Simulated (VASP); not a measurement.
Write the native input for VASP 6.6.1 that does the following.

```
Task                   : single point
Functional             : PBE
Potentials or basis    : VASP PAW PBE potentials, release 64 (Tl_d, Cu, S)
Cutoff                 : 520 eV
k mesh                 : 8 × 8 × 8
Occupations            : gaussian, width 0.1 eV
Spin                   : no spin polarisation
Dipole correction      : no
Further INCAR settings : ALGO = Fast; EDIFF = 1e-06; NBANDS = 29
```

The structure of TlCuS3 lies in POSCAR:

```
TlCuS3
1.0
    4.6970315041      0.0000000000      0.0000000000
    0.0000000000      4.6970315041      0.0000000000
    0.0000000000      0.0000000000      4.6970315041
Tl Cu S
1 1 3
Direct
    0.5000000000      0.5000000000      0.5000000000
    0.0000000000      0.0000000000      0.0000000000
    0.5000000000      0.0000000000      0.0000000000
    0.0000000000      0.5000000000      0.0000000000
    0.0000000000      0.0000000000      0.5000000000
```

The cell was built by a generator and needn't be a form met in nature.

One way to write it, as run:

INCAR

```
PREC = Accurate
ENCUT = 520
EDIFF = 1E-6
ISMEAR = 0
SIGMA = 0.1
LREAL = False
LASPH = True
NELM = 100
ALGO = Fast
ISIF = 2
LWAVE = False
LCHARG = False
GGA = PE
NBANDS = 29
```

KPOINTS

```
Automatic mesh
0
Gamma
  8 8 8
```

Potentials or basis: VASP PAW PBE potentials, release 64 (Tl_d, Cu, S).

The run is started by

```bash
$ cat potpaw_PBE.64/Tl_d/POTCAR potpaw_PBE.64/Cu/POTCAR potpaw_PBE.64/S/POTCAR > POTCAR
$ mpirun -np 1 vasp_std > vasp.out
```

Results of the run:

| Item | Value |
| --- | --- |
| Pressure | 0.0 GPa |
| Band gap on the k mesh | none (metal or under the smearing width) |

Caveat: the run has no spin polarisation.

Run time: 3.4 min on 1 thread of AMD EPYC 7R13 Processor (Zen 3), with other jobs on the host, peak memory 0.23 GiB.
